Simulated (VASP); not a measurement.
## Se (relaxed from the A7 structure, space group R-3m): computed properties

Level of theory: r2SCAN meta-GGA, VASP's PBE PAW potentials (set 64) (plane waves; VASP).

| Quantity | Value |
|---|---|
| space group | R-3m (166) |
| cell | a = 3.964 Å, b = 3.964 Å, c = 4.917 Å, α = 90.00°, β = 90.00°, γ = 120.00° |
| volume per atom | 22.30 Å^3/atom |
| band gap (over mesh and band path) | none (metal, semimetal or under 0.01 eV) |
| density | 5.88 g/cm³ |

```yaml
crystal:
  lattice:
    - [1.98182, 1.14421, 3.27827]
    - [-1.98182, 1.14421, 3.27827]
    - [0.00000, -2.28841, 3.27827]
  atoms:
    - { symbol: Se, position: [0.24999, 0.24999, 0.24999] }
    - { symbol: Se, position: [0.75001, 0.75001, 0.75001] }
```

The structure was generated: Se was put into the A7 type (R-3m), which need not be its known phase. Selenium's stable form is the trigonal one, built of helical chains. The structure was relaxed first, which changed the volume by +20 % and removed the A7 layering: the atoms are now evenly spaced along the threefold axis, which is the β-Po type with one atom per primitive cell. The table gives the hexagonal cell of that type, while the input keeps the two-atom cell, twice as long along the axis. Symmetry was kept, so distortions that lower it aren't found.
